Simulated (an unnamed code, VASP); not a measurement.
**SnBi3O3 in VASP and in the unnamed code**

The input INCAR:

```
ALGO = Fast
EDIFF = 1E-7
EDIFFG = -0.04
ENCUT = 600
GGA = PE
IBRION = 2
ISIF = 3
ISMEAR = 0
LASPH = T
LCHARG = F
LREAL = F
LWAVE = F
NELM = 80
NSW = 90
PREC = Accurate
SIGMA = 0.1
```

The input KPOINTS:

```
k-points
0
Gamma
  4 4 4
```

Contents of POSCAR:

```
SnBi3O3
1.0
    5.3503344700      0.0000000000      0.0000000000
    0.0000000000      5.3503344700      0.0000000000
    0.0000000000      0.0000000000      5.3503344700
Sn Bi O
1 3 3
Direct
    0.0000000000      0.0000000000      0.0000000000
    0.0000000000      0.5000000000      0.0000000000
    0.0000000000      0.0000000000      0.5000000000
    0.5000000000      0.0000000000      0.0000000000
    0.5000000000      0.5000000000      0.0000000000
    0.0000000000      0.5000000000      0.5000000000
    0.5000000000      0.0000000000      0.5000000000
```

Input for the unnamed code:

```yaml
crystal:
  lattice:
    - [5.35033447, 0.0, 0.0]
    - [0.0, 5.35033447, 0.0]
    - [0.0, 0.0, 5.35033447]
  atoms:
    - { symbol: Sn, position: [0.0, 0.0, 0.0] }
    - { symbol: Bi, position: [0.0, 0.5, 0.0] }
    - { symbol: Bi, position: [0.0, 0.0, 0.5] }
    - { symbol: Bi, position: [0.5, 0.0, 0.0] }
    - { symbol: O, position: [0.5, 0.5, 0.0] }
    - { symbol: O, position: [0.0, 0.5, 0.5] }
    - { symbol: O, position: [0.5, 0.0, 0.5] }
basis:
  ecutwfc: 420
kpoints:
  mp_grid: { grid: [4, 4, 4] }
hamiltonian:
  xc: pbe
scf:
  occupations: { method: gaussian, width: 0.1 }
  lower_state_search: "off"
output:
  forces: true
  stress: true
  eigenvalues: true
relax:
  adjacent_minimum: "off"
  f_tol: 0.04
  max_steps: 70
  cell: { stress_tol: 0.4 }
```

Change from the starting cell: species swapped into the Ca3PCl3 type (Pm-3m, No. 221).

Alike in both runs: task relaxation of cell and atoms; functional PBE; k mesh 4 × 4 × 4; occupations gaussian, width 0.1 eV; no spin polarisation.

|  | VASP | unnamed code |
| --- | --- | --- |
| version | VASP 6.6.1 | unnamed code |
| potentials or method | VASP PAW PBE potentials, release 64 (Sn_d, Bi_d, O) | scalar-relativistic, plane waves, PAW |
| plane-wave cutoff (eV) | 600 | 420 |
| valence electrons in the cell | 77 | 77 |

The unnamed code gave:

```
gap on the k mesh at the Fermi level, each at its own relaxed structure (eV) : none
relaxed volume (Å³/atom)                                                     : 23.71
relaxed cell length with the largest relative difference (Å)                 : 5.496
energy change over the relaxation (meV/atom)                                 : -34
```

Problem. Estimate VASP's values.

Solution. gap on the k mesh at the Fermi level, each at its own relaxed structure (eV): none; relaxed volume (Å³/atom): 23.78; relaxed cell length with the largest relative difference (Å): 5.501; energy change over the relaxation (meV/atom): -33.

A gap of «none» marks a metal or a gap that the smearing closes.

Caveats: spin-orbit coupling is left out, which moves the levels of the heavy elements; an odd number of electrons without spin polarisation forces a metal; a magnetic or distorted state may lie lower.

Run times:

|  | VASP | unnamed code |
| --- | --- | --- |
| wall time | not given | 27 s |
| run on | 1 core | 1 thread |
| processor | Intel Xeon Platinum 8488C (Sapphire Rapids) | Arm Neoverse V1 |
| launch command | `mpirun -np 1 vasp_std > vasp.out` | `dft run input.yaml --threads 1 --pin off --max-ram 2048MiB --backend cpu --events-out ev --progress --plain --runs-dir out` |

Each time is that of a single run on a host shared with other jobs, which can slow it. The unnamed code's time covers its whole relaxation, of 5 steps. The unnamed code was a development build.
